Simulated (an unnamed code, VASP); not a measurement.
# SiO2 (amorphous SiO2) in two plane-wave programs, part 2 of 2

Aim: how closely do two programs agree when they are given the same cell, functional and k mesh? Of the first pair: The structure shown is the start of the unnamed-code relaxation below; VASP solves that cell, so the two are compared at the walk's first step.

VASP 6.6.1 and the unnamed code.

So far: Starting point; the unnamed code: relaxation, PBE.

## (3) VASP: single point, PBE, start cell, pair 1

Level of this step: PBE; plane waves and PAW (Si, O) (VASP).

The same cell, functional, mesh and smearing now go to VASP, with its own data sets.

Lines of VASP's logs that name or quote its potential files are left out.

INCAR reads:

```
SYSTEM = SiO2
PREC = Accurate
ENCUT = 520
EDIFF = 1E-06
NELM = 120
ISMEAR = -1
SIGMA = 0.025
LREAL = Auto
ALGO = Normal
GGA = PE
NBANDS = 288
LORBIT = 11
LWAVE = .FALSE.
LCHARG = .FALSE.
ISIF = 2
LASPH = .TRUE.
GGA_COMPAT = .FALSE.
EFERMI = MIDGAP
NCORE = 2
```

POSCAR reads:

```
SiO2
1.0
   10.8288000000      0.0000000000      0.0000000000
    0.0000000000     10.8288000000      0.0000000000
    0.0000000000      0.0000000000     10.8288000000
Si O
28 56
Direct
    0.2522440160      0.2783780290      0.3678708629
    0.1077958777      0.7195441785      0.5704694888
    0.3218454492      0.9952256944      0.8056940751
    0.8042904108      0.0117833924      0.3605477985
    0.8515717346      0.3048721927      0.0684286348
    0.6763168587      0.0616688830      0.6164025561
    0.4183104314      0.8271830674      0.3292793292
    0.1968362145      0.8696439125      0.1612644060
    0.7113253546      0.2823027482      0.8106807772
    0.2181682181      0.5990322104      0.0146830674
    0.6676455378      0.8130817819      0.7726433215
    0.7820718824      0.5489158540      0.7130245272
    0.0755300680      0.9896387411      0.6664265662
    0.3207003546      0.5631741283      0.4436502660
    0.4351174645      0.7430832595      0.9313774379
    0.5868609634      0.6632683215      0.1854776152
    0.9936927453      0.1881371897      0.4594968972
    0.9783724882      0.7815824468      0.3196106678
    0.8636783392      0.5610778664      0.1942597518
    0.4760822991      0.1941119976      0.9651023197
    0.6196900857      0.1919880319      0.2122026448
    0.5522680260      0.4289025561      0.3657930703
    0.0581135491      0.1097536200      0.0414819740
    0.0062610816      0.6490469858      0.8405086436
    0.4123079196      0.0608931738      0.5208795065
    0.2559471040      0.3183455230      0.0807661052
    0.9109042553      0.9126496011      0.8760989214
    0.8272754137      0.4307587175      0.4600694444
    0.5839797577      0.2469063978      0.8791555851
    0.6435985520      0.9329011525      0.6877770390
    0.0539671986      0.6775635343      0.7011118499
    0.5468288268      0.7637596040      0.8393081413
    0.1314365396      0.8696439125      0.5928727098
    0.3344137855      0.1741190160      0.4514165928
    0.0994662382      0.8525044326      0.2730588800
    0.5095301418      0.7101987293      0.0649471779
    0.7212987589      0.6877123966      0.7079916519
    0.4578993056      0.4984024084      0.4629968233
    0.8605108599      0.8763482565      0.3272938830
    0.1052563534      0.5852264332      0.9230939716
    0.3338597074      0.8824800532      0.2186299498
    0.2039191785      0.7326111850      0.0904532358
    0.3399730349      0.6306146572      0.9315436613
    0.6807864214      0.4147643322      0.4353760343
    0.8127308658      0.2854240544      0.9234633570
    0.7275413712      0.1700003694      0.7085919031
    0.7104203605      0.4208222518      0.7510989214
    0.7677674350      0.8720172134      0.8711860963
    0.3832003546      0.2996730940      0.0094100916
    0.8400284427      0.5161790780      0.5801381501
    0.8875591017      0.4474918735      0.1011377069
    0.2691988032      0.2676658540      0.2210309545
    0.5414358008      0.2909740691      0.2993498818
    0.9617224439      0.0244902482      0.9574560431
    0.6933270538      0.0795840721      0.2822935136
    0.0146645981      0.7229517583      0.4526540337
    0.5520556294      0.7742963209      0.2839372784
    0.3485520095      0.8659408245      0.8827663268
    0.8840961141      0.5706911200      0.8192228132
    0.9548518765      0.2035313239      0.1039265662
    0.5497562057      0.1086639332      0.5517231826
    0.9795083481      0.7832908540      0.9022514037
    0.7308843085      0.6292386968      0.1644780585
    0.7295637559      0.2763371749      0.1515680408
    0.2282154994      0.4670415928      0.0844414894
    0.3647126182      0.0158558658      0.6588634013
    0.8653036348      0.4942283540      0.3307291667
    0.0416666667      0.1027999409      0.5767767435
    0.1142139480      0.2446716164      0.4013094710
    0.2230995124      0.6269762116      0.5388685727
    0.8982435727      0.3018062943      0.4848829048
    0.3510638298      0.6926621602      0.3659038859
    0.1583000887      0.2218990100      0.0129838948
    0.2633163416      0.4305186170      0.3935616135
    0.4206006206      0.9354683806      0.4332890071
    0.5393026005      0.1455655290      0.0948119829
    0.7636210845      0.0220430703      0.5042202275
    0.3976987293      0.0938054078      0.8873005319
    0.9500591017      0.9464668292      0.7341718381
    0.1455193558      0.9953272754      0.0947011673
    0.9248023788      0.0997063387      0.3629210993
    0.9544824911      0.6748023788      0.2174017435
    0.1738789155      0.0141474586      0.7805666371
    0.5458868942      0.5306866874      0.2516991726
```

KPOINTS reads:

```
Automatic mesh
0
Gamma
1 1 1
0 0 0
```

PAW data sets: Si and O (PBE family, release 64).

Started as:

```sh
mpirun -np 8 vasp_gam
```

Numbers of over 12 decimals in the logs are rounded to 6 here.

The log of the run:

```text
[banner, memory and clock lines left out]
running    8 mpi-ranks, on    1 nodes
[...]
LDA part: xc-table for (Slater+PW92), standard interpolation
 POSCAR, INCAR and KPOINTS ok, starting setup
[...]
entering main loop
       N       E                     dE             d eps       ncg     rms          rms(c)
DAV:   1     0.414038736919E+04    0.41404E+04   -0.26146E+05   592   0.150E+03
DAV:   2    -0.366878280738E+03   -0.45073E+04   -0.43624E+04   720   0.368E+02
DAV:   3    -0.738641967194E+03   -0.37176E+03   -0.36928E+03   688   0.113E+02
DAV:   4    -0.746313173671E+03   -0.76712E+01   -0.76451E+01   712   0.176E+01
[...]
DAV:  17    -0.652859728560E+03    0.42834E-05   -0.17024E-05   680   0.116E-02    0.119E-02
DAV:  18    -0.652859726020E+03    0.25395E-05   -0.32162E-06   552   0.835E-03    0.446E-03
DAV:  19    -0.652859725528E+03    0.49185E-06   -0.35356E-06   592   0.587E-03
   1 F= -.65285973E+03 E0= -.65285973E+03  d E =0.000000E+00
```

OUTCAR, selected parts (step 3):

```text
  FREE ENERGIE OF THE ION-ELECTRON SYSTEM (eV)
  ---------------------------------------------------
  free  energy   TOTEN  =      -652.8597255283 eV

  energy  without entropy=     -652.8597255283  energy(sigma->0) =     -652.85972553
```

The run ends at a pressure of -0.32 GPa, with forces up to 2.9 eV/Å.

## (4) Differences

Known differences besides the potentials themselves: the cutoff is 420 eV in the unnamed code and 520 eV in VASP (PREC = Accurate, projectors in real space). Total energies have different zeros and are not compared.

Forces on 9 of the 84 atoms, those with the largest forces and the largest differences (eV/Å; atoms numbered as in POSCAR):

| atom | unnamed code x, y, z | VASP x, y, z |
| --- | --- | --- |
| Si4 | 0.147, 0.957, 0.731 | 0.122, 0.924, 0.708 |
| Si7 | -0.749, -1.543, 0.255 | -0.744, -1.516, 0.274 |
| Si10 | 0.892, 1.952, 0.518 | 0.881, 1.926, 0.532 |
| Si13 | 0.400, -1.326, 0.402 | 0.410, -1.287, 0.384 |
| Si15 | -0.166, 1.275, 1.173 | -0.147, 1.284, 1.169 |
| Si19 | -1.948, -0.613, 1.894 | -1.936, -0.616, 1.863 |
| Si21 | 1.071, 1.363, -0.342 | 1.058, 1.341, -0.321 |
| Si24 | -0.641, 2.355, -1.632 | -0.619, 2.327, -1.617 |
| Si27 | 0.609, -0.836, -1.714 | 0.589, -0.806, -1.677 |

The forces differ by 12 meV/Å r.m.s., which is 1.7 % of the r.m.s. force of 0.665 eV/Å (both taken over all components).

## (5) the unnamed code: relaxation, PBE

This run makes the geometry at which the two programs are then compared. The cell compared in this pair holds 1216.25 Å³, against 1269.82 Å³ for the pair before.

The structure compared here is the end of the unnamed-code relaxation.

This is the run of step 2 again, met here at its other cell.

## (6) VASP: single point, PBE, relaxed cell, pair 2

The same cell, functional, mesh and smearing now go to VASP, with its own data sets.

Edit INCAR of step 3 so:

```diff
@@ -2,3 +2,3 @@
 PREC = Accurate
-ENCUT = 520
+ENCUT = 600
 EDIFF = 1E-06
```

POSCAR reads:

```
SiO2
1.0
   11.1768180000      0.3541800000     -0.3863810000
    0.3541800000      9.9320540000      0.0309520000
   -0.3863810000      0.0309520000     10.9822850000
Si O
28 56
Direct
    0.2297900000      0.2752300000      0.3563400000
    0.1345100000      0.6988300000      0.5672500000
    0.3258800000      0.0014200000      0.7981600000
    0.7996600000      0.0009600000      0.3844500000
    0.8354700000      0.3027900000      0.0728700000
    0.6546200000      0.0646900000      0.6194400000
    0.4030800000      0.8215500000      0.3400900000
    0.1894700000      0.8734200000      0.1663500000
    0.6911500000      0.2912300000      0.8178700000
    0.2378300000      0.6051400000      0.0047800000
    0.6765400000      0.8261500000      0.7964200000
    0.7915400000      0.5493100000      0.7163900000
    0.0894000000      0.9862400000      0.6645900000
    0.3247600000      0.5465600000      0.4399700000
    0.4524200000      0.7436200000      0.9407600000
    0.5797700000      0.6784300000      0.2024500000
    0.9959200000      0.1923900000      0.4566500000
    0.9911100000      0.7699400000      0.3210600000
    0.8434000000      0.5732200000      0.2026100000
    0.4761100000      0.2044600000      0.9647400000
    0.6277100000      0.1738000000      0.2030300000
    0.5559600000      0.4114300000      0.3544800000
    0.0572000000      0.1284200000      0.0290400000
    0.0259500000      0.6305300000      0.8159800000
    0.4014000000      0.0638100000      0.5263200000
    0.2523200000      0.3188100000      0.0827500000
    0.9259300000      0.9221400000      0.8502400000
    0.8155700000      0.4355300000      0.4625200000
    0.5616400000      0.2807800000      0.8759400000
    0.6135600000      0.9378600000      0.6992000000
    0.0614800000      0.6440100000      0.6763500000
    0.5781100000      0.7553400000      0.8740600000
    0.1526900000      0.8585600000      0.5932400000
    0.3130200000      0.1778400000      0.4528300000
    0.0930800000      0.8601500000      0.2701300000
    0.4996200000      0.7445200000      0.0850200000
    0.7374100000      0.7034100000      0.7231300000
    0.4573600000      0.4630300000      0.4517000000
    0.8672200000      0.8532800000      0.3593800000
    0.1410600000      0.5649500000      0.8960600000
    0.3223000000      0.8996900000      0.2292500000
    0.2015200000      0.7452600000      0.0746200000
    0.3671000000      0.6142700000      0.9409600000
    0.6813400000      0.3838100000      0.4378200000
    0.7947200000      0.2758100000      0.9300600000
    0.7111300000      0.1762600000      0.7128700000
    0.6985500000      0.4393900000      0.7547800000
    0.7830500000      0.9067600000      0.8711100000
    0.3810800000      0.3110200000      0.0221700000
    0.8165700000      0.5413600000      0.5730400000
    0.8585000000      0.4621200000      0.0953000000
    0.2639100000      0.2463700000      0.2169900000
    0.5365700000      0.2671200000      0.2850500000
    0.9752500000      0.0479200000      0.9278700000
    0.6904700000      0.0434100000      0.2807500000
    0.0528900000      0.6855400000      0.4395300000
    0.5429200000      0.7809600000      0.3122100000
    0.3611900000      0.8583500000      0.8696000000
    0.9135600000      0.5329300000      0.8083900000
    0.9569300000      0.2074600000      0.1095100000
    0.5322400000      0.1278100000      0.5450500000
    0.9925800000      0.7739300000      0.8824700000
    0.7208100000      0.6711100000      0.1752400000
    0.7319500000      0.2685700000      0.1628600000
    0.2311900000      0.4815700000      0.1022000000
    0.3599000000      0.0242600000      0.6592700000
    0.8490000000      0.5017500000      0.3360500000
    0.0695200000      0.1132200000      0.5710200000
    0.0906300000      0.2444900000      0.3660300000
    0.2633400000      0.6081200000      0.5619500000
    0.9142300000      0.3165400000      0.5096300000
    0.3360100000      0.6815500000      0.3572800000
    0.1483900000      0.2462600000      0.9959200000
    0.2365200000      0.4361400000      0.3829800000
    0.4091400000      0.9204400000      0.4559000000
    0.5551700000      0.1237100000      0.0780000000
    0.7486200000      0.0103800000      0.5204000000
    0.3951100000      0.1069300000      0.8827700000
    0.9573500000      0.9536900000      0.7092600000
    0.1459900000      0.0114400000      0.0944900000
    0.9060200000      0.1027400000      0.3751000000
    0.9551500000      0.6699100000      0.2086700000
    0.1784500000      0.0205100000      0.7845700000
    0.5532800000      0.5248600000      0.2446700000
```

KPOINTS is that of step 3.

Started as:

```sh
mpirun -np 8 vasp_gam
```

The log of the run:

```text
[... set-up lines as in an earlier step ...]
 entering main loop
       N       E                     dE             d eps       ncg     rms          rms(c)
DAV:   1     0.449537455371E+04    0.44954E+04   -0.28246E+05   576   0.169E+03
DAV:   2    -0.334510624525E+03   -0.48299E+04   -0.46699E+04   720   0.389E+02
DAV:   3    -0.739397762297E+03   -0.40489E+03   -0.40239E+03   696   0.120E+02
DAV:   4    -0.747924584496E+03   -0.85268E+01   -0.84929E+01   688   0.187E+01
[...]
DAV:  15    -0.659519691745E+03    0.53348E-04   -0.94295E-05   712   0.420E-02    0.106E-02
DAV:  16    -0.659519693947E+03   -0.22021E-05   -0.51811E-05   696   0.181E-02    0.143E-02
DAV:  17    -0.659519693329E+03    0.61771E-06   -0.32263E-06   512   0.417E-03
   1 F= -.65951969E+03 E0= -.65951969E+03  d E =0.000000E+00
```

Hardware: 8 MPI ranks of Intel Xeon Platinum 8375C at 2.90GHz (Ice Lake), shared host.

Parts of OUTCAR (step 6):

```text
  Total       -0.6578582     -0.9963149     -1.0251361     -0.0113197      0.0842870     -0.0301222
  in kB       -0.8666025     -1.3124546     -1.3504210     -0.0149115      0.1110320     -0.0396802
  external PRESSURE =      -1.1764927 kB  Pullay stress =       0.0000000 kB

 POSITION                                       TOTAL-FORCE (eV/Angst)
 -----------------------------------------------------------------------------------
      2.52812      2.82602      3.83316        -0.003028     -0.017651     -0.001421
      1.53173      7.00602      6.19936         0.000060     -0.031459      0.006626
[...]
11.02292      2.27770      4.63621         0.028377      0.014033     -0.002916
     11.22610      8.00805      3.16686        -0.004844     -0.000867      0.007273
      9.55127      5.99824      1.91699         0.014906      0.005604     -0.028965
      5.02105      2.22920     10.41742        -0.011576      0.006587     -0.030705
      6.99891      1.95480      1.99258        -0.019212     -0.039267      0.016238
      6.22262      4.29423      3.69092        -0.020892     -0.028040      0.020359
      0.67358      1.29663      0.30080         0.012314     -0.013331     -0.016039
      0.19808      6.29691      8.97081         0.024097     -0.040977      0.011316
      4.30561      0.79222      5.62708        -0.023694      0.008141     -0.000080
      2.90108      3.25837      0.82116        -0.006390     -0.005090     -0.000866
     10.34704      9.51301      9.00836        -0.017292      0.035067      0.042059
[...]
-----------------------------------------------------------------------------------
    total drift:                                0.023971     -0.004962      0.000322

  FREE ENERGIE OF THE ION-ELECTRON SYSTEM (eV)
  ---------------------------------------------------
  free  energy   TOTEN  =      -659.5196933292 eV

  energy  without entropy=     -659.5196933292  energy(sigma->0) =     -659.51969333

[... 3 further parts left out ...]
[key lines of the parts left out:]
E-fermi :   2.7524
```

The run ends at a pressure of -0.12 GPa, with forces up to 0.057 eV/Å.

## (7) Comparison

What differs besides the data sets and the points named for the pairs above, as far as they apply: the cutoff is 420 eV in the unnamed code and 600 eV in VASP (PREC = Accurate, projectors in real space). Total energies have different zeros and are not compared.

The two programs side by side:

| quantity | unnamed code | VASP | difference |
| --- | --- | --- | --- |
| pressure (GPa) | 0.00 | -0.12 | +0.12 |
| gap on the k mesh (eV) | 5.375 | 5.373 | +0.002 |

The largest component of a force difference here is 42 meV/Å. A gap on the mesh is an upper bound, since the band edges may lie between its points.

## (8) Outcome

```yaml
r_m_s_force_difference_single_point_pbe_start_cell_pair_1: 1.7 % of the r.m.s. force
difference_in_gap_on_the_k_mesh_single_point_pbe_relaxed_cell_pair_2: 0.0022 eV
r_m_s_force_difference_single_point_pbe_relaxed_cell_pair_2: 12 meV/Å
```

**Reading.** The r.m.s. force difference is 12 meV/Å (single point, PBE, relaxed cell, pair 2), at about the 12 meV/Å picked in this series as the mark of a large difference. How closely two codes agree says nothing of how well the functional describes the real material.

[Lines on the potential files, build, host, timing and source positions are cut from VASP's logs without a mark.]

[Logs are printed without paths, hosts, clocks, repeated set-up lines and the standing remarks that a program may print on its own settings, such as how far it seeks lower states.]

[Hosts, paths, dates, database ids (printed as entryN), source tags and the programs' standing remarks are cut or masked in the printed files.]

[VASP runs that did not converge can be left out without a line of their own.]
